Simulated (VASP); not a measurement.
Computed with r2SCAN meta-GGA, VASP's PBE PAW potentials (set 64) (plane waves; VASP 6.6.1).

VASP ran on this input.

### KPOINTS
```
kpoints
0
G
10 10 10
0 0 0
```

POSCAR:
```
Sn
1.0
  0.0000000000   3.3137011428   3.3137011428
  3.3137011428   0.0000000000   3.3137011428
  3.3137011428   3.3137011428   0.0000000000
Sn
2
direct
  0.0000000000   1.0000000000   1.0000000000
  0.2500000000   0.2500000000   0.2500000000
```

INCAR:
```
# general
SYSTEM   =  Sn
PREC     =  Accurate
ENCUT    =  520
LREAL    =  .FALSE.
LASPH    =  .TRUE.

# electronic loop
EDIFF    =  1E-7
NELM     =  100
ALGO     =  Normal
LMAXMIX  =  4
LMIXTAU  =  .TRUE.

# smearing
ISMEAR   =  1
SIGMA    =  0.1

# functional
METAGGA  =  R2SCAN

# ions
ISIF     =  2

# output
LWAVE    =  .FALSE.
LCHARG   =  .FALSE.
```

POTCAR, in this order: Sn_d (PBE.64 set). Program: vasp_std.

The resulting files:

OSZICAR:
```
       N       E                     dE             d eps       ncg     rms          rms(c)
DAV:   1     0.160615767928E+03    0.16062E+03   -0.15424E+04  1694   0.221E+03
DAV:   2    -0.343302442660E+02   -0.19495E+03   -0.19283E+03  1704   0.434E+02
DAV:   3    -0.530849424460E+02   -0.18755E+02   -0.18624E+02  1948   0.147E+02
DAV:   4    -0.536916910675E+02   -0.60675E+00   -0.60573E+00  1948   0.285E+01
DAV:   5    -0.537164555037E+02   -0.24764E-01   -0.24764E-01  2324   0.521E+00    0.455E+00
DAV:   6    -0.496439586330E+02    0.40725E+01   -0.13921E+00  1834   0.218E+01    0.220E+00
DAV:   7    -0.489730940703E+02    0.67086E+00   -0.51018E-01  1756   0.879E+00    0.851E-01
DAV:   8    -0.495512365198E+02   -0.57814E+00   -0.39223E-01  1704   0.589E+00    0.408E-01
DAV:   9    -0.494734798990E+02    0.77757E-01   -0.21955E-02  1750   0.137E+00    0.277E-01
DAV:  10    -0.494726856674E+02    0.79423E-03   -0.27537E-03  1744   0.545E-01    0.248E-01
DAV:  11    -0.494772992197E+02   -0.46136E-02   -0.43762E-03  1698   0.736E-01    0.639E-02
DAV:  12    -0.494854113725E+02   -0.81122E-02   -0.32322E-03  1694   0.559E-01    0.310E-02
DAV:  13    -0.494860919791E+02   -0.68061E-03   -0.15945E-04  1884   0.113E-01    0.265E-02
DAV:  14    -0.494868360017E+02   -0.74402E-03   -0.29113E-04  1692   0.191E-01    0.756E-03
DAV:  15    -0.494867828266E+02    0.53175E-04   -0.66337E-05  1728   0.770E-02    0.662E-03
DAV:  16    -0.494868526017E+02   -0.69775E-04   -0.29672E-05  1694   0.501E-02    0.127E-03
DAV:  17    -0.494868621969E+02   -0.95953E-05   -0.23232E-06  1760   0.183E-02    0.141E-03
DAV:  18    -0.494868621654E+02    0.31546E-07   -0.47600E-08  1154   0.228E-03
   1 F= -.49486862E+02 E0= -.49486924E+02  d E =0.184500E-03
```

File OUTCAR:
```
------------------------ aborting loop because EDIFF is reached ----------------------------------------
  FORCE on cell =-STRESS in cart. coord.  units (eV):
  Direction    XX          YY          ZZ          XY          YZ          ZX
  --------------------------------------------------------------------------------------
  Total       -0.5312190     -0.5312190     -0.5312190      0.0000000      0.0000000      0.0000000
  in kB      -11.6953745    -11.6953745    -11.6953745      0.0000000      0.0000000      0.0000000
  external PRESSURE =     -11.6953745 kB  Pullay stress =       0.0000000 kB
  volume of cell :       72.77
      direct lattice vectors                 reciprocal lattice vectors
     0.000000000  3.313701143  3.313701143    -0.150888683  0.150888683  0.150888683
     3.313701143  0.000000000  3.313701143     0.150888683 -0.150888683  0.150888683
     3.313701143  3.313701143  0.000000000     0.150888683  0.150888683 -0.150888683
 POSITION                                       TOTAL-FORCE (eV/Angst)
 -----------------------------------------------------------------------------------
      0.00000      0.00000      0.00000        -0.000000     -0.000000     -0.000000
      1.65685      1.65685      1.65685         0.000000      0.000000      0.000000
 -----------------------------------------------------------------------------------
    total drift:                                0.000000      0.000000      0.000000
  FREE ENERGIE OF THE ION-ELECTRON SYSTEM (eV)
  ---------------------------------------------------
  free  energy   TOTEN  =       -49.4868621654 eV

  energy  without entropy=      -49.4870466650  energy(sigma->0) =      -49.48692367
```
(Selected blocks of OUTCAR.)

The compound is Sn in the diamond structure, grey tin, stable below 13 °C. This cell is one point of a volume scan, at 1.03 of the reference volume.
